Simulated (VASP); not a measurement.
# LiMoO3 (Pm-3m) in VASP: relaxation of cell and atoms with PBEsol

Aim: the relaxation of cell and atoms of LiMoO3 with PBEsol.

All numbers are computed with VASP 6.6.1; they aren't measurements. Logs are shortened: lines on timing, memory, paths and dates and some standing lists are left out, and cuts for length are marked.

## Step 1: The cell of the first run

The structure is cubic, space group Pm-3m (No. 221). Conventional cell: a = 3.340 Å, b = 3.340 Å, c = 3.340 Å, α = 90.00°, β = 90.00°, γ = 90.00°. Within 3.1 Å of Li (site symmetry m-3m) lie 12 O at 2.36 Å and 8 Mo at 2.89 Å. Mo (site symmetry m-3m) has 6 O at 1.67 Å within 2.2 Å. Within 2.2 Å of O (site symmetry 4/mmm) lie 2 Mo at 1.67 Å.

## Step 2: Relaxation of cell and atoms, PBEsol, collinear spin

INCAR

```
SYSTEM = LiMoO3
PREC     = Accurate       ! precision mode
ENCUT    = 600            ! plane-wave cutoff, eV
EDIFF    = 1E-7           ! SCF threshold, eV
ISMEAR   = -1             ! smearing method
SIGMA    = 0.05           ! smearing width, eV
LREAL    = .FALSE.        ! projectors in reciprocal space
LASPH    = .TRUE.         ! aspherical terms in the spheres
NELM     = 150            ! most SCF steps
ALGO     = Normal         ! electronic algorithm
ISIF     = 3              ! what is computed and relaxed
LWAVE    = .FALSE.        ! write WAVECAR
LCHARG   = .FALSE.        ! write CHGCAR
ISPIN    = 2              ! spin polarisation
MAGMOM   = 0 1 0 0 0      ! initial moments
LORBIT   = 11             ! projections on sites
LMAXMIX  = 4              ! l up to which the mixer works
GGA      = PS             ! functional
IBRION   = 2              ! ionic algorithm
NSW      = 80             ! ionic steps
EDIFFG   = -0.01          ! ionic threshold
```

KPOINTS

```
regular mesh
0
G
  7 7 7
  0 0 0
```

POSCAR

```
LiMoO3
1.0
    3.3400000000      0.0000000000      0.0000000000
    0.0000000000      3.3400000000      0.0000000000
    0.0000000000      0.0000000000      3.3400000000
Li Mo O
1 1 3
Direct
    0.0000000000      0.0000000000      0.0000000000
    0.5000000000      0.5000000000      0.5000000000
    0.5000000000      0.5000000000      0.0000000000
    0.0000000000      0.5000000000      0.5000000000
    0.5000000000      0.0000000000      0.5000000000
```

Potentials or basis: VASP PAW PBE potentials, release 64 (Li_sv, Mo_sv, O).

The run is started by

```sh
> cat potpaw_PBE.64/Li_sv/POTCAR potpaw_PBE.64/Mo_sv/POTCAR potpaw_PBE.64/O/POTCAR > POTCAR
> mpirun -np 1 vasp_std > vasp.out
```

OUTCAR:

```text
SYSTEM = LiMoO3
   PREC = Accurate
   ENCUT = 600
   EDIFF = 1E-7
   ISMEAR = -1
   LREAL = .FALSE.
   LASPH = .TRUE.
   NELM = 150
   ISIF = 3
   ISPIN = 2
   LORBIT = 11
   GGA = PS
   IBRION = 2
   NSW = 80
   EDIFFG = -0.01

 ion  position               nearest neighbor table
   1  0.000  0.000  0.000-   2 2.89   2 2.89   2 2.89   2 2.89   2 2.89   2 2.89   2 2.89   2 2.89

   2  0.500  0.500  0.500-   3 1.67   4 1.67   5 1.67   3 1.67   5 1.67   4 1.67   1 2.89   1 2.89
                             1 2.89   1 2.89   1 2.89   1 2.89   1 2.89   1 2.89
   3  0.500  0.500  0.000-   2 1.67   2 1.67
   4  0.000  0.500  0.500-   2 1.67   2 1.67
   5  0.500  0.000  0.500-   2 1.67   2 1.67

  LATTYP: Found a simple cubic cell.
 ALAT       =     3.3400000000

  Lattice vectors:

 A1 = (   3.3400000000,   0.0000000000,   0.0000000000)
 A2 = (   0.0000000000,   3.3400000000,   0.0000000000)
 A3 = (   0.0000000000,   0.0000000000,   3.3400000000)

Analysis of symmetry for initial positions (statically):
=====================================================================
 Subroutine PRICEL returns:
 Original cell was already a primitive cell.

 Routine SETGRP: Setting up the symmetry group for a
 simple cubic supercell.

 Subroutine GETGRP returns: Found 48 space group operations
 (whereof 48 operations were pure point group operations)
 out of a pool of 48 trial point group operations.

The static configuration has the point symmetry O_h .

Analysis of symmetry for dynamics (positions and initial velocities):
=====================================================================
 Subroutine PRICEL returns:
 Original cell was already a primitive cell.

 Routine SETGRP: Setting up the symmetry group for a
 simple cubic supercell.

 Subroutine GETGRP returns: Found 48 space group operations
 (whereof 48 operations were pure point group operations)
 out of a pool of 48 trial point group operations.

The dynamic configuration has the point symmetry O_h .

Analysis of structural, dynamic, and magnetic symmetry:
=====================================================================
 Subroutine PRICEL returns:
 Original cell was already a primitive cell.

 Routine SETGRP: Setting up the symmetry group for a
 simple cubic supercell.

 Subroutine GETGRP returns: Found 48 space group operations
 (whereof 48 operations were pure point group operations)
 out of a pool of 48 trial point group operations.

The overall configuration has the point symmetry O_h .

 Subroutine INISYM returns: Found 48 space group operations
 (whereof 48 operations are pure point group operations),
 and found     1 'primitive' translations
[... 88 lines left out ...]
   ISTART =      0    job   : 0-new  1-cont  2-samecut
   ICHARG =      2    charge: 1-file 2-atom 10-const
   ISPIN  =      2    spin polarized calculation?
   LNONCOLLINEAR =      F non collinear calculations
   LSORBIT =      F    spin-orbit coupling
   LASPH  =      T    aspherical Exc in radial PAW
   ENCUT  =  600.0 eV  44.10 Ry    6.64 a.u.   6.67  6.67  6.67*2*pi/ulx,y,z
   NELM   =    150;   NELMIN=  2; NELMDL= -5     # of ELM steps
   EDIFF  = 0.1E-06   stopping-criterion for ELM
   LREAL  =      F    real-space projection
   EDIFFG = -.1E-01   stopping-criterion for IOM
   NSW    =     80    number of steps for IOM
   IBRION =      2    ionic relax: 0-MD 1-quasi-New 2-CG
   NFREE  =      1    steps in history (QN), initial steepest desc. (CG)
   ISIF   =      3    stress and relaxation
   ISYM   =      2    0-nonsym 1-usesym 2-fastsym
   POTIM  = 0.5000    time-step for ionic-motion
   TEBEG  =    0.0;   TEEND  =   0.0 temperature during run
   PSTRESS=    0.0 pullay stress
   NELECT =      35.0000    total number of electrons
   NUPDOWN=      -1.0000    fix difference up-down
   EMIN   =  10.00;   EMAX   =-10.00  energy-range for DOS
   EFERMI =   0.00;   METHOD = LEGACY
   ISMEAR =    -1;   SIGMA  =   0.05  broadening in eV -4-tet -1-fermi 0-gaus
   EFERMI_NEDOS =   21; number of points for ismear=-14 and -15
   IALGO  =     38    algorithm
   IMIX   =      4    mixing-type and parameters
     AMIX     =   0.40;   BMIX     =  1.00
     AMIX_MAG =   1.60;   BMIX_MAG =  1.00
  volume/ion in A,a.u.               =       7.45        50.29
  Fermi-wavevector in a.u.,A,eV,Ry     =   1.603311  3.029818 34.975211  2.570605
  Thomas-Fermi vector in A             =   2.699994
   LORBIT       =     11    0 simple, 1 ext, 2 COOP (PROOUT), +10 PAW based schemes
   GGA     = PS    functional components
   LHFCALC =     F    Hartree Fock is set to
   AEXX    =    0.0000 exact exchange contribution
   IVDW    =     0    specifies the selected vdW correction
   LEPSILON=     F    determine dielectric tensor
   LRPA    =     F    only Hartree local field effects (RPA)
 conjugate gradient relaxation of ions
 spin polarized calculation
  energy-cutoff  :      600.00
  volume of cell :       37.26
 maximum number of plane-waves:      1265
 NGX is ok and might be reduce to    28
   NGX = 13   NGY = 13   NGZ = 13

--------------------------------------- Ionic step        1  -------------------------------------------

 number of electron      35.0000006 magnetization       0.0097058

 number of electron      35.0000006 magnetization      -0.0000111

 Free energy of the ion-electron system (eV)
  ---------------------------------------------------
  ext. energy  EPLUGINS =         0.00000000
  ---------------------------------------------------
  free energy    TOTEN  =       -30.31310685 eV

  energy without entropy =      -30.30307536  energy(sigma->0) =      -30.30809110

 E-fermi :  11.2784     XC(G=0): -12.7980

 val. band max:       11.2132603002   @ k =   0.4286   0.1429   0.1429
 cond. band min:      11.2921288170   @ k =   0.1429   0.1429   0.1429
 fundamental gap:      0.0788685169
 Fermi energy:        11.2784101875
[... 2301 lines left out ...]
 number of electron      34.9999997 magnetization      -0.0000000

 number of electron      34.9999997 magnetization       0.0000000

 Free energy of the ion-electron system (eV)
  ---------------------------------------------------
  ext. energy  EPLUGINS =         0.00000000
  ---------------------------------------------------
  free energy    TOTEN  =       -39.47088170 eV

  energy without entropy =      -39.45958511  energy(sigma->0) =      -39.46523340

 E-fermi :   5.4861     XC(G=0): -10.5987

 val. band max:        5.4755373211   @ k =   0.1429   0.1429   0.1429
 cond. band min:       6.1814812162   @ k =   0.2857   0.2857   0.0000
 fundamental gap:      0.7059438951
 Fermi energy:         5.4860983454
[... 1035 lines left out ...]
  FREE ENERGIE OF THE ION-ELECTRON SYSTEM (eV)
  ---------------------------------------------------
  free  energy   TOTEN  =       -39.4708816983 eV

  energy  without entropy=      -39.4595851082  energy(sigma->0) =      -39.46523340

 reached required accuracy - stopping structural energy minimisation

 total charge

# of ion       s       p       d       tot
------------------------------------------
    1        1.993   0.015   0.000   2.008
    2        2.376   6.375   3.751  12.503
    3        1.575   3.480   0.000   5.055
    4        1.575   3.480   0.000   5.055
    5        1.575   3.480   0.000   5.055
--------------------------------------------------
tot          9.095  16.830   3.751  29.676

 magnetization (x)

# of ion       s       p       d       tot
------------------------------------------
    1       -0.000   0.000   0.000   0.000
    2       -0.000   0.000  -0.000  -0.000
    3        0.000   0.000   0.000   0.000
    4        0.000   0.000   0.000   0.000
    5        0.000   0.000   0.000   0.000
--------------------------------------------------
tot         -0.000   0.000  -0.000  -0.000
```

It took 2.6 min on 1 thread of Intel Xeon 6975P-C (Granite Rapids), shared host; peak memory 0.2 GiB.

Results:

```
Free energy                                           : -39.4709 eV
Relaxed volume                                        : 11.28 Å³/atom
Relaxed cell                                          : a = 3.835 Å, b = 3.835 Å, c = 3.835 Å, α = 90.00°, β = 90.00°, γ = 90.00°
Space group after relaxing (to 0.1 Å)                 : Pm-3m (No. 221)
Pressure after relaxing                               : 0.0 GPa
Net moment                                            : 0.00 μB per cell
Valence electrons inside the program's atomic spheres : Li 2.01; Mo 12.50; O 5.05
```

Final structure:
```
CELL_PARAMETERS angstrom
3.83514 0.00000 0.00000
0.00000 3.83514 0.00000
0.00000 0.00000 3.83514
ATOMIC_POSITIONS crystal
Li 0.00000 0.00000 0.00000
Mo 0.50000 0.50000 0.50000
O 0.50000 0.50000 0.00000
O 0.00000 0.50000 0.50000
O 0.50000 0.00000 0.50000
```

Levels at points of the mesh, in eV from the Fermi level:
Spin up:
```csv
k point,band 15,band 16,band 17,band 18,band 19,band 20
"(0.00, 0.00, 0.00)",-2.92,-2.92,-2.92,-1.31,-1.31,-1.31
```
Spin down:
```
           k point  band 14  band 15  band 16  band 17  band 18  band 19  band 20  band 21
(0.00, 0.00, 0.00)    -3.24    -2.92    -2.92    -2.92    -1.31    -1.31    -1.31     2.88
```

Caveat: the cutoff is under 1.25 times the usual one of these potentials, so pressure, stress and relaxed cells hold a basis-set (Pulay) error; the volume moved by over 15 % at a fixed basis, so the end points are rough; the PAW data sets were made with another functional, which shifts forces and pressure a little.
